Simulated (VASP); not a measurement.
Data:

```
CELL_PARAMETERS angstrom
      0.00000     1.75634     1.75634
      1.75634     0.00000     1.75634
      1.75634     1.75634     0.00000
ATOMIC_POSITIONS crystal
  Ni 0.00000 0.00000 0.00000
```
Starting moments (μB, in the order of the record's atoms Ni): 0.6.

These are PBE GGA, VASP's PBE PAW potentials (set 64) (plane waves; VASP) values and carry that method's errors. Run with 480 eV cut-off, 16×16×16 Γ-centred mesh, first-order Methfessel-Paxton smearing of 0.10 eV, potentials Ni.

Each row applies one change to this cell, which was relaxed at other settings and keeps the small stress of the first row; at a fixed cut-off the stress holds a Pulay part, so it need not integrate to ΔE exactly. Stress is in GPa, positive when the cell is compressed.

```csv
change,ΔE (meV/atom),σxx,σyy,σzz,"largest shear component, with its sign (GPa)",largest force (eV/Å),moment (μB)
none,0.0,0.55,0.55,0.55,0.00,0.000,0.59
isotropic strain of -1.5 %,16.4,10.70,10.70,10.70,0.00,0.000,0.59
isotropic strain of +3.0 %,(withheld),(withheld),(withheld),(withheld),(withheld),(withheld),(withheld)
isotropic strain of -4.0 %,(withheld),(withheld),(withheld),(withheld),(withheld),(withheld),(withheld)
isotropic strain of -2.0 %,28.9,14.64,14.64,14.64,0.00,0.000,0.58
uniaxial strain of -1.5 % along z,2.8,3.11,3.11,4.89,0.00,0.000,0.59
biaxial strain of -4.0 % in the xy plane,57.7,22.96,22.96,16.11,0.00,0.000,0.58
biaxial strain of +1.0 % in the yz plane,2.0,-2.52,-3.60,-3.60,0.00,0.000,0.60
```

Problem. Some entries are withheld; supply them.

Solution. 
- isotropic strain of -4.0 %, ΔE (meV/atom): 119.2
- isotropic strain of -4.0 %, σxx: 33.64
- isotropic strain of -4.0 %, σyy: 33.64
- isotropic strain of -4.0 %, σzz: 33.64
- isotropic strain of -4.0 %, largest shear component, with its sign (GPa): 0.00
- isotropic strain of -4.0 %, largest force (eV/Å): 0.000
- isotropic strain of -4.0 %, moment (μB): 0.57
- isotropic strain of +3.0 %, ΔE (meV/atom): 45.0
- isotropic strain of +3.0 %, σxx: -13.60
- isotropic strain of +3.0 %, σyy: -13.60
- isotropic strain of +3.0 %, σzz: -13.60
- isotropic strain of +3.0 %, largest shear component, with its sign (GPa): 0.00
- isotropic strain of +3.0 %, largest force (eV/Å): 0.000
- isotropic strain of +3.0 %, moment (μB): 0.63

Failed runs are left out, and for metals the shear rows, which the mesh's noise covers.

The compound is Ni in the fcc structure. The spin order is the one that the start imposed; others were not tried in this run.
